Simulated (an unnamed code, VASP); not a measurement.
# Cross-check of Te2Ru between VASP and the unnamed code, part 2 of 2

One calculation is typed for both programs; each brings its own data sets. How far apart do they land? Of the first pair: The structure shown is the start of the unnamed-code relaxation below; VASP solves that cell, so the two are compared at the walk's first step.

VASP 6.6.1 and the unnamed code.

So far: Starting point; the unnamed code: relaxation, PBEsol; VASP: single point, PBEsol, start cell, pair 1.

**3. VASP: single point, PBEsol, start cell, pair 1 (continued)**

Level of this step: PBEsol, no spin polarisation; plane waves and PAW (Ru_pv, Te) (VASP).

Numbers of over 12 decimals in the logs are rounded to 6 here.

OUTCAR, selected parts (step 3):

```text
ion  position               nearest neighbor table
   1  0.000  0.000  0.317-   2 2.84   2 2.84   2 2.84   3 2.84   3 2.84   3 2.84
   2  0.333  0.667  0.372-   1 2.84   1 2.84   1 2.84
   3  0.667  0.333  0.262-   1 2.84   1 2.84   1 2.84

  LATTYP: Found a hexagonal cell.
 ALAT       =     3.9760000000
 C/A-ratio  =     7.6681556841

 Subroutine GETGRP returns: Found 12 space group operations
 (whereof  6 operations were pure point group operations)

The static configuration has the point symmetry C_3v.
 The point group associated with its full space group is D_3d.

 Found      7 irreducible k-points:

   k-points           NKPTS =      7   k-points in BZ     NKDIM =      7   number of bands    NBANDS=     19

   dimension x,y,z NGX =    28 NGY =   28 NGZ =  200
   dimension x,y,z NGXF=    56 NGYF=   56 NGZF=  400

   ENCUT  =  400.0 eV  29.40 Ry    5.42 a.u.   6.48  6.48 49.72*2*pi/ulx,y,z

   NELECT =      26.0000    total number of electrons

 k-points in reciprocal lattice and weights: Automatic mesh
   0.00000000  0.00000000  0.00000000       0.028
   0.16666667  0.00000000  0.00000000       0.167
   0.33333333  0.00000000  0.00000000       0.167
   0.50000000  0.00000000  0.00000000       0.083
   0.16666667  0.16666667  0.00000000       0.167
   0.33333333  0.16666667  0.00000000       0.333
   0.33333333  0.33333333  0.00000000       0.056

 dipolmoment           0.000000      0.000000      0.000024 electrons x Angstroem

 average (electrostatic) potential at core
       1 -81.6507       2 -96.8575       3 -96.8576

 E-fermi :  -2.6428

 k-point     1 :       0.0000    0.0000    0.0000
  band No.  band energies     occupation
    ...
      8      -5.3284      2.00000
      9      -3.7170      2.00000
     10      -3.7170      2.00000
     11      -3.6647      2.00000
     12      -3.2783      2.00000
     13      -2.1627      0.00000
     14      -2.1627      0.00000
     15      -0.1699      0.00000
     16      -0.1699      0.00000
     17       1.4028      0.00000
    ...

 k-point     2 :       0.1667    0.0000    0.0000
  band No.  band energies     occupation
    ...
      8      -5.2702      2.00000
      9      -4.4902      2.00000
     10      -3.9344      2.00000
     11      -3.5578      2.00000
     12      -3.3139      2.00000
     13      -2.4430      0.00009
     14      -2.1589      0.00000
     15      -1.2397      0.00000
     16      -0.4398      0.00000
     17       1.9549      0.00000
    ...

 k-point     3 :       0.3333    0.0000    0.0000
  band No.  band energies     occupation
    ...
     10      -3.9756      2.00000
     11      -3.9561      2.00000
     12      -3.7321      2.00000
     13      -2.6318      0.73248
     14      -2.6283      0.65196
     15      -1.0321      0.00000
     16      -0.5517      0.00000
     17       1.7581      0.00000
     18       2.7619      0.00000
     19       3.1695      0.00000

  Total       -7.6711559     -7.6711559     -6.9649077      0.0000000      0.0000000      0.0000000
  in kB      -29.4449426    -29.4449425    -26.7340815      0.0000000      0.0000000      0.0000000
  external PRESSURE =     -28.5413222 kB  Pullay stress =       0.0000000 kB

  energy-cutoff  :      400.00
  volume of cell :      417.41
      direct lattice vectors                 reciprocal lattice vectors
     3.976000000  0.000000000  0.000000000     0.251509054  0.145208820  0.000000000
    -1.988000000  3.443317000  0.000000000     0.000000000  0.290417641  0.000000000
     0.000000000  0.000000000 30.488587000     0.000000000  0.000000000  0.032799159

 POSITION                                       TOTAL-FORCE (eV/Angst)
 -----------------------------------------------------------------------------------
      0.00000      0.00000      9.67215        -0.000000     -0.000000      0.000000
     -0.00000      2.29555     11.34429         0.000000     -0.000000     -2.055485
      1.98800      1.14777      8.00000        -0.000000      0.000000      2.055485
 -----------------------------------------------------------------------------------
    total drift:                               -0.000000     -0.000000      0.000860

  FREE ENERGIE OF THE ION-ELECTRON SYSTEM (eV)
  ---------------------------------------------------
  free  energy   TOTEN  =       -16.1266277492 eV

  energy  without entropy=      -16.1102952153  energy(sigma->0) =      -16.11846148

 vacuum level on the upper side and lower side of the slab         2.217         2.217

 total charge
# of ion       s       p       d       tot
------------------------------------------
    1        0.267   6.143   5.948  12.359
    2        1.389   1.837   0.034   3.259
    3        1.389   1.837   0.034   3.259
--------------------------------------------------
tot          3.045   9.817   6.016  18.877

[... 3 further parts left out ...]
```

This run has no spin polarisation, so a moment on Ru, if there is one, isn't seen.

**4. Differences**

Known differences besides the potentials themselves: the unnamed code cuts the interaction across the vacuum, VASP repeats the sheet with a dipole correction (LDIPOL); the data sets hold 48 valence electrons in the unnamed code (on its default PAW (the set named soft_2) files) and 26 in VASP; the cutoff is 420 eV in the unnamed code and 400 eV in VASP; the unnamed code makes its cores anew for this functional, VASP keeps those of its PBE data sets. Total energies have different zeros and are not compared.

Forces (eV/Å; atoms numbered as in POSCAR):

```
atom       unnamed x, y, z          VASP x, y, z
 Ru1   0.000, 0.000, 0.000   0.000, 0.000, 0.000
 Te2  0.000, 0.000, -2.056  0.000, 0.000, -2.055
 Te3   0.000, 0.000, 2.056   0.000, 0.000, 2.055
```

The forces differ by 0.3 meV/Å r.m.s., which is 0.0 % of the r.m.s. force of 0.969 eV/Å (both taken over all components). Where the cell holds vacuum, a pressure given here is an average over it and none of the material.

**5. The unnamed code: relaxation, PBEsol**

This run makes the geometry at which the two programs are then compared.

The structure compared here is the end of the unnamed-code relaxation.

This is the run of step 2 again, met here at its other cell.

**6. VASP: single point, PBEsol, relaxed cell, pair 2**

The same cell, functional, mesh and smearing now go to VASP, with its own data sets.

Contents of INCAR:

```
SYSTEM = Te2Ru
PREC = Accurate
ENCUT = 400
EDIFF = 1E-06
NELM = 120
ISMEAR = -1
SIGMA = 0.02
LREAL = .FALSE.
ALGO = Normal
GGA = PS
NBANDS = 19
LASPH = .TRUE.
LORBIT = 11
LWAVE = .FALSE.
LCHARG = .FALSE.
ISIF = 2
LDIPOL = .TRUE.
IDIPOL = 3
DIPOL = 0.5 0.5 0.317
LVHAR = .TRUE.
GGA_COMPAT = .FALSE.
NELMDL = -8
```

Contents of POSCAR:

```
Te2Ru
1.0
    3.6463831641      0.0000000000      0.0000000000
   -1.8231915821      3.1578604521      0.0000000000
    0.0000000000      0.0000000000     30.4885868975
Ru Te
1 2
Direct
    0.0000000000      0.0000000000      0.3172382753
    0.3333333333      0.6666666667      0.3693311097
    0.6666666667      0.3333333333      0.2651454409
```

Contents of KPOINTS:

```
Automatic mesh
0
Gamma
6 6 1
0 0 0
```

Potentials, in the order of the species: Ru_pv and Te (PBE family, release 64).

The run is started by

```bash
$ mpirun -np 1 vasp_std
```

Log:

```text
[banner, memory and clock lines left out]
running    1 mpi-ranks, on    1 nodes
[...]
[... a notice as in an earlier step ...]

 LDA part: xc-table for (Slater+PW92), standard interpolation
 POSCAR, INCAR and KPOINTS ok, starting setup
[...]
entering main loop
       N       E                     dE             d eps       ncg     rms          rms(c)
DAV:   1     0.109706840228E+03    0.10971E+03   -0.10488E+04   378   0.799E+02
DAV:   2    -0.983233300017E+01   -0.11954E+03   -0.11745E+03   373   0.177E+02
DAV:   3    -0.172916546563E+02   -0.74593E+01   -0.73784E+01   350   0.407E+01
DAV:   4    -0.174736172070E+02   -0.18196E+00   -0.18153E+00   392   0.640E+00
[...]
DAV:  24    -0.170516091362E+02   -0.18078E-05   -0.25494E-08   197   0.726E-04    0.789E-04
DAV:  25    -0.170516102991E+02   -0.11629E-05   -0.26502E-08   169   0.834E-04    0.409E-04
DAV:  26    -0.170516109214E+02   -0.62232E-06   -0.98204E-09   191   0.375E-04
   1 F= -.17051611E+02 E0= -.17048466E+02  d E =-.628954E-02
```

Parts of OUTCAR (step 6):

```text
  Total       -0.0483240     -0.0483240     -0.0507949      0.0000000      0.0000000      0.0000000
  in kB       -0.2205365     -0.2205365     -0.2318131      0.0000000      0.0000000      0.0000000
  external PRESSURE =      -0.2242954 kB  Pullay stress =       0.0000000 kB

 POSITION                                       TOTAL-FORCE (eV/Angst)
 -----------------------------------------------------------------------------------
      0.00000      0.00000      9.67215        -0.000000      0.000000      0.000000
     -0.00000      2.10524     11.26038        -0.000000     -0.000000      0.013378
      1.82319      1.05262      8.08391         0.000000      0.000000     -0.013378
 -----------------------------------------------------------------------------------
    total drift:                               -0.000000     -0.000000      0.000163

  FREE ENERGIE OF THE ION-ELECTRON SYSTEM (eV)
  ---------------------------------------------------
  free  energy   TOTEN  =       -17.0516109214 eV

  energy  without entropy=      -17.0453213817  energy(sigma->0) =      -17.04846615

[... 1 part as in an earlier step ...]

[... 2 further parts left out ...]
[key lines of the parts left out:]
E-fermi :  -2.0293
```

**7. Differences**

What differs besides the data sets and the points named for the pairs above, as far as they apply: the data sets hold 48 valence electrons in the unnamed code (on its default PAW (the set named soft_2) files) and 26 in VASP. Total energies have different zeros and are not compared.

The largest component of a force difference here is 6 meV/Å. Where the cell holds vacuum, a pressure given here is an average over it and none of the material.

**8. What came out**

- r.m.s. force difference (single point, PBEsol, start cell, pair 1): 0.029 % of the r.m.s. force
- r.m.s. force difference (single point, PBEsol, relaxed cell, pair 2): 2.9 meV/Å

The r.m.s. force difference is 2.9 meV/Å (single point, PBEsol, relaxed cell, pair 2), within the 12 meV/Å picked in this series as the mark of a large difference. The data sets hold unlike numbers of valence electrons (48 in the unnamed code and 26 in VASP), so part of the differences may come from the potentials. How closely two codes agree says nothing of how well the functional describes the real material.

[Lines on the potential files, build, host, timing and source positions are cut from VASP's logs without a mark.]

[Logs are printed without paths, hosts, clocks, repeated set-up lines and the standing remarks that a program may print on its own settings, such as how far it seeks lower states.]

[Hosts, paths, dates, database ids (printed as entryN), source tags and the programs' standing remarks are cut or masked in the printed files.]

[VASP runs that did not converge can be left out without a line of their own.]
